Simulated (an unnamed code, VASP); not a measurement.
# TiO2 in two plane-wave programs

One calculation is typed for both programs; each brings its own data sets. How far apart do they land? The cell is taken from a series of runs on this material, whose earlier steps may have relaxed, scaled, displaced or heated it; both programs get it as it stands.

Calculated with the unnamed code; plane waves, with VASP 6.6.1 beside it; LDA.

## (1) Set-up

The cell holds 3 atoms: 1 Ti and 2 O. Cell: a = 2.824 Å, b = 2.824 Å, c = 28.700 Å, α = 90.0°, β = 90.0°, γ = 120.0°. Vacuum lies along c.

As a file:

```xyz
3
Lattice="2.8240 0.0000 0.0000 -1.4120 2.4457 0.0000 0.0000 0.0000 28.7000" Properties=species:S:1:pos:R:3
Ti    0.0000    1.6304   10.0000
O     1.4120    0.8152   11.1102
O     1.4120    0.8152    8.8898
```

## (2) VASP: zone-centre phonons, LDA

Second derivatives magnify differences that forces hide, and they need a tight electronic threshold.

Lines of VASP's logs that name or quote its potential files are left out.

Contents of INCAR:

```
SYSTEM = TiO2
PREC = Accurate
ENCUT = 600
EDIFF = 1E-08
NELM = 120
ISMEAR = 0
SIGMA = 0.01
LREAL = .FALSE.
ALGO = Normal
GGA = PW92
NBANDS = 18
LASPH = .TRUE.
LORBIT = 11
LWAVE = .FALSE.
LCHARG = .FALSE.
ISIF = 2
IBRION = 8
LEPSILON = .TRUE.
GGA_COMPAT = .FALSE.
EFERMI = MIDGAP
NELMDL = -8
KPAR = 2
```

Contents of POSCAR:

```
TiO2
1.0
    2.8239953487      0.0000000000      0.0000000000
   -1.4119976744      2.4456517122      0.0000000000
    0.0000000000      0.0000000000     28.7000000000
Ti O
1 2
Direct
    0.3333333333      0.6666666667      0.3484320557
    0.6666666666      0.3333333334      0.3871160764
    0.6666666666      0.3333333334      0.3097480349
```

Contents of KPOINTS:

```
Automatic mesh
0
Gamma
9 9 1
0 0 0
```

The projector-augmented-wave data sets are Ti_sv and O (LDA family, release 64).

The run is started by

```bash
mpirun -np 2 vasp_std
```

Numbers of over 12 decimals in the logs are rounded to 6 here.

Log:

```text
[banner, memory and clock lines left out]
running    2 mpi-ranks, on    1 nodes
 distrk:  each k-point on    1 cores,    2 groups
 distr:  one band on    1 cores,    1 groups

 POSCAR found type information on POSCAR TiO
 POSCAR found :  2 types and       3 ions
|                                                                             |
|               ----> ADVICE to this user running VASP <----                  |
|                                                                             |
|     You enforced a specific xc type in the INCAR file but a different       |
|     [... a line on the potential file left out ...]
|     I HOPE YOU KNOW WHAT YOU ARE DOING!                                     |
|                                                                             |

 LDA part: xc-table for (Slater(with rela. corr.)+PW92), standard interpolation
 POSCAR, INCAR and KPOINTS ok, starting setup
 FFT: planning ... GRIDC
 FFT: planning ... GRID_SOFT
 FFT: planning ... GRID
 WAVECAR not read
 entering main loop
       N       E                     dE             d eps       ncg     rms          rms(c)
DAV:   1     0.243987213801E+03    0.24399E+03   -0.12508E+04   520   0.119E+03
DAV:   2     0.209653760187E+01   -0.24189E+03   -0.23402E+03   586   0.308E+02
DAV:   3    -0.335965503082E+02   -0.35693E+02   -0.35548E+02   658   0.124E+02
DAV:   4    -0.351366504984E+02   -0.15401E+01   -0.15383E+01   608   0.238E+01
DAV:   5    -0.352079082050E+02   -0.71258E-01   -0.71235E-01   604   0.427E+00
DAV:   6    -0.352103669376E+02   -0.24587E-02   -0.24587E-02   620   0.683E-01
DAV:   7    -0.352104001548E+02   -0.33217E-04   -0.33217E-04   620   0.845E-02
DAV:   8    -0.352104005649E+02   -0.41007E-06   -0.41013E-06   622   0.964E-03    0.220E+01
DAV:   9    -0.295576906493E+02    0.56527E+01   -0.60135E+01   530   0.811E+01    0.172E+01
DAV:  10    -0.287708985117E+02    0.78679E+00   -0.36510E+01   520   0.574E+01    0.102E+01
DAV:  11    -0.274580748446E+02    0.13128E+01   -0.55094E+00   496   0.281E+01    0.190E+00
DAV:  12    -0.274587200859E+02   -0.64524E-03   -0.32971E-01   530   0.561E+00    0.121E+00
DAV:  13    -0.274847223381E+02   -0.26002E-01   -0.14192E-01   550   0.395E+00    0.152E+00
DAV:  14    -0.274604966151E+02    0.24226E-01   -0.14288E-01   468   0.405E+00    0.227E-01
[...]
DAV:  24    -0.274606274633E+02   -0.17224E-05   -0.86683E-08   592   0.263E-03    0.935E-04
DAV:  25    -0.274606300747E+02   -0.26113E-05   -0.12283E-07   536   0.349E-03    0.324E-04
DAV:  26    -0.274606316795E+02   -0.16048E-05   -0.34198E-08   494   0.717E-04    0.330E-04
DAV:  27    -0.274606321502E+02   -0.47072E-06   -0.32568E-08   430   0.186E-03    0.253E-04
DAV:  28    -0.274606322416E+02   -0.91377E-07   -0.15232E-09   328   0.475E-04    0.128E-04
DAV:  29    -0.274606322951E+02   -0.53513E-07   -0.21817E-09   290   0.450E-04    0.612E-05
DAV:  30    -0.274606323084E+02   -0.13304E-07   -0.20235E-10   280   0.167E-04    0.633E-05
DAV:  31    -0.274606323131E+02   -0.46607E-08    0.62700E-11   280   0.105E-04
   1 F= -.27460632E+02 E0= -.27460632E+02  d E =0.000000E+00
 Linear response reoptimize wavefunctions to high precision
DAV:   1    -0.274606323183E+02   -0.52078E-08    0.18916E-10   322   0.568E-05
DAV:   2    -0.274606323184E+02   -0.15280E-09    0.22359E-10   282   0.226E-05
DAV:   3    -0.274606323183E+02    0.14552E-09    0.24899E-10   276   0.815E-06
 Linear response G [H, r] |phi>, progress :
  Direction:   1
       N       E                     dE             d eps       ncg     rms
 LRF_COMMUTATOR internal error: the vector H(1)-e(1) S(1) |phi(0)> is not orthog
 onal to |phi(0)> (-1.145194628346113E-004,5.830405602758049E-015)
 LRF_COMMUTATOR internal error: the vector H(1)-e(1) S(1) |phi(0)> is not orthog
 onal to |phi(0)> (-1.003346468694873E-004,8.720888594604403E-015)
 LRF_COMMUTATOR internal error: the vector H(1)-e(1) S(1) |phi(0)> is not orthog
 onal to |phi(0)> (-1.214203071988832E-004,-5.249923759609310E-015)
[...]
RMM:  14    -0.761246248989E-01    0.22868E-04   -0.54033E-04   927   0.818E-03    0.639E-04
RMM:  15    -0.761151761109E-01    0.94488E-05   -0.18657E-04   916   0.448E-03    0.507E-04
RMM:  16    -0.761072667582E-01    0.79094E-05   -0.13695E-04   865   0.337E-03    0.185E-04
RMM:  17    -0.761071634266E-01    0.10333E-06   -0.19014E-06   882   0.205E-03    0.117E-04
RMM:  18    -0.761054009648E-01    0.17625E-05   -0.12678E-04   911   0.114E-03    0.825E-05
RMM:  19    -0.761038505057E-01    0.15505E-05   -0.21964E-05   871   0.632E-04    0.798E-05
RMM:  20    -0.761042297690E-01   -0.37926E-06   -0.38207E-05   843   0.672E-04    0.186E-05
RMM:  21    -0.761031623776E-01    0.10674E-05   -0.21332E-05   735   0.264E-04    0.495E-06
 change of polarisation eV/A/(eV/A) component  3 :    -0.000    -0.000     0.146
 dielectric tensor                  component  3 :    -0.000    -0.000     1.133
 Linear response DOF=           4
 Linear response progress:
  Degree of freedom:   1/  4
       N       E                     dE             d eps       ncg     rms          rms(c)
RMM:   1    -0.654564486856E+00   -0.65456E+00    0.11925E+01  1533   0.116E+02
RMM:   2    -0.624086329024E+00    0.30478E-01   -0.14472E-01  2404   0.358E+00    0.295E-01
[...]
force on displaced ion       1 direction 1 : -14.409   0.004   0.000
 Born effective charge ion    1 direction 1 :   4.912   0.001   0.000
 Linear response progress:
  Degree of freedom:   2/  4
       N       E                     dE             d eps       ncg     rms          rms(c)
RMM:   1    -0.100645930144E+01   -0.10065E+01    0.52372E+00   472   0.118E+02
RMM:   2    -0.967917465169E+00    0.38542E-01   -0.14889E-01   678   0.340E+00    0.314E-01
RMM:   3    -0.963573407702E+00    0.43441E-02   -0.26534E-02   731   0.936E-01    0.235E-01
RMM:   4    -0.963586018534E+00   -0.12611E-04   -0.19120E-02   760   0.638E-01    0.128E-01
RMM:   5    -0.963237468150E+00    0.34855E-03   -0.37516E-03   784   0.258E-01    0.380E-02
RMM:   6    -0.964361028457E+00   -0.11236E-02   -0.27122E-04   813   0.952E-02    0.135E-02
RMM:   7    -0.964777224789E+00   -0.41620E-03   -0.46643E-05   822   0.411E-02    0.499E-03
RMM:   8    -0.964732111977E+00    0.45113E-04   -0.10601E-05   831   0.235E-02    0.261E-03
RMM:   9    -0.964755911611E+00   -0.23800E-04   -0.65621E-06   853   0.129E-02    0.193E-03
RMM:  10    -0.964769354858E+00   -0.13443E-04    0.24976E-06   872   0.753E-03    0.934E-04
RMM:  11    -0.964770122872E+00   -0.76801E-06   -0.33833E-06   819   0.474E-03    0.505E-04
RMM:  12    -0.964760627800E+00    0.94951E-05   -0.39791E-06   841   0.277E-03    0.293E-04
RMM:  13    -0.964764947356E+00   -0.43196E-05   -0.26213E-06   876   0.189E-03    0.181E-04
RMM:  14    -0.964770777832E+00   -0.58305E-05   -0.75972E-07   866   0.118E-03    0.976E-05
RMM:  15    -0.964770264439E+00    0.51339E-06    0.22785E-07   900   0.615E-04    0.611E-05
RMM:  16    -0.964768607697E+00    0.16567E-05   -0.68010E-08   827   0.460E-04    0.257E-05
RMM:  17    -0.964768793199E+00   -0.18550E-06    0.18786E-07   904   0.261E-04    0.170E-05
RMM:  18    -0.964769302445E+00   -0.50925E-06   -0.17100E-07   845   0.180E-04    0.546E-06
RMM:  19    -0.964769379551E+00   -0.77106E-07    0.17317E-07   880   0.112E-04    0.429E-06
RMM:  20    -0.964769289916E+00    0.89636E-07    0.33454E-09   881   0.737E-05    0.152E-06
RMM:  21    -0.964769269365E+00    0.20551E-07    0.15076E-07   874   0.479E-05    0.591E-07
RMM:  22    -0.964769266912E+00    0.24524E-08   -0.27153E-08   930   0.259E-05    0.614E-07
 first order change of Fermi-energy   0.22003E-03
 force on displaced ion       1 direction 3 :   0.000   0.000 -28.706
 Born effective charge ion    1 direction 3 :  -0.000  -0.000   0.721
 Linear response progress:
  Degree of freedom:   3/  4
       N       E                     dE             d eps       ncg     rms          rms(c)
RMM:   1    -0.361782848819E+00   -0.36178E+00    0.11171E-01  3392   0.392E+00
RMM:   2    -0.346201770212E+00    0.15581E-01   -0.14608E-02  2724   0.100E+00    0.205E-01
RMM:   3    -0.347970826194E+00   -0.17691E-02   -0.36157E-03  3305   0.338E-01    0.108E-01
RMM:   4    -0.349744262854E+00   -0.17734E-02   -0.99921E-04  3242   0.196E-01    0.230E-02
RMM:   5    -0.349947881107E+00   -0.20362E-03   -0.35815E-04  3660   0.829E-02    0.610E-03
RMM:   6    -0.349943935316E+00    0.39458E-05   -0.66445E-05  3629   0.366E-02    0.463E-03
RMM:   7    -0.349933775465E+00    0.10160E-04   -0.14421E-05  3689   0.185E-02    0.339E-03
RMM:   8    -0.349919352531E+00    0.14423E-04   -0.80830E-06  3551   0.107E-02    0.849E-04
RMM:   9    -0.349925421345E+00   -0.60688E-05   -0.21956E-06  3715   0.573E-03    0.248E-04
RMM:  10    -0.349928312586E+00   -0.28912E-05    0.89871E-07  3713   0.312E-03    0.786E-05
RMM:  11    -0.349928278122E+00    0.34463E-07   -0.63303E-07  3787   0.174E-03    0.321E-05
RMM:  12    -0.349927855859E+00    0.42226E-06    0.19537E-07  3760   0.101E-03    0.398E-05
RMM:  13    -0.349927816151E+00    0.39708E-07   -0.31978E-07  3749   0.573E-04    0.357E-05
RMM:  14    -0.349927818548E+00   -0.23972E-08    0.86853E-09  3778   0.341E-04    0.286E-05
 first order change of Fermi-energy  -0.17242E-03
 force on displaced ion       2 direction 1 :  -0.916   0.010   0.006
 Born effective charge ion    2 direction 1 :  -2.457  -0.000   0.000
 Linear response progress:
  Degree of freedom:   4/  4
       N       E                     dE             d eps       ncg     rms          rms(c)
RMM:   1    -0.420467364217E+00   -0.42047E+00    0.11361E-01   945   0.395E+00
RMM:   2    -0.403267997693E+00    0.17199E-01   -0.14513E-02   822   0.912E-01    0.308E-01
RMM:   3    -0.404024339013E+00   -0.75634E-03   -0.23436E-03   845   0.311E-01    0.187E-01
RMM:   4    -0.404714809725E+00   -0.69047E-03   -0.18700E-03   823   0.292E-01    0.156E-01
RMM:   5    -0.405026322083E+00   -0.31151E-03   -0.56281E-04   848   0.162E-01    0.249E-02
RMM:   6    -0.404918295385E+00    0.10803E-03   -0.21350E-04   936   0.774E-02    0.245E-02
RMM:   7    -0.404856028000E+00    0.62267E-04   -0.32152E-05   902   0.375E-02    0.118E-02
RMM:   8    -0.404858509104E+00   -0.24811E-05   -0.13327E-05  1023   0.170E-02    0.137E-02
RMM:   9    -0.404835604052E+00    0.22905E-04   -0.34125E-06   898   0.972E-03    0.125E-02
RMM:  10    -0.404790391225E+00    0.45213E-04   -0.57460E-06   934   0.831E-03    0.947E-03
RMM:  11    -0.404773991512E+00    0.16400E-04   -0.70018E-06   951   0.478E-03    0.795E-03
RMM:  12    -0.404762503380E+00    0.11488E-04   -0.80522E-06   932   0.335E-03    0.692E-03
RMM:  13    -0.404757478902E+00    0.50245E-05    0.55484E-07   960   0.206E-03    0.620E-03
RMM:  14    -0.404753790850E+00    0.36881E-05   -0.41651E-07   942   0.170E-03    0.525E-03
[...]
RMM:  20    -0.404747557257E+00    0.53135E-06    0.53465E-07   950   0.630E-04    0.171E-03
RMM:  21    -0.404747062892E+00    0.49437E-06    0.94137E-07   958   0.604E-04    0.120E-03
RMM:  22    -0.404746585415E+00    0.47748E-06    0.56285E-07   965   0.605E-04    0.695E-04
RMM:  23    -0.404746280690E+00    0.30472E-06    0.76504E-07   954   0.420E-04    0.354E-04
RMM:  24    -0.404746124851E+00    0.15584E-06    0.55933E-07   965   0.254E-04    0.157E-04
RMM:  25    -0.404746063779E+00    0.61072E-07    0.27346E-07   995   0.137E-04    0.626E-05
RMM:  26    -0.404746042790E+00    0.20989E-07   -0.60269E-08  1014   0.697E-05    0.214E-05
RMM:  27    -0.404746041591E+00    0.11987E-08    0.16260E-08   980   0.341E-05    0.130E-05
 first order change of Fermi-energy  -0.21849E+01
 force on displaced ion       2 direction 3 :  -0.000  -0.000 -23.692
 Born effective charge ion    2 direction 3 :   0.000  -0.000  -0.361
 Born effective charges drift removed
 Linear response finished
```

[end of part 1 of 2]

[Lines on the potential files, build, host, timing and source positions are cut from VASP's logs without a mark.]

[Logs are printed without paths, hosts, clocks, repeated set-up lines and the standing remarks that a program may print on its own settings, such as how far it seeks lower states.]

[Hosts, paths, dates, database ids (printed as entryN), source tags and the programs' standing remarks are cut or masked in the printed files.]

[VASP runs that did not converge can be left out without a line of their own.]
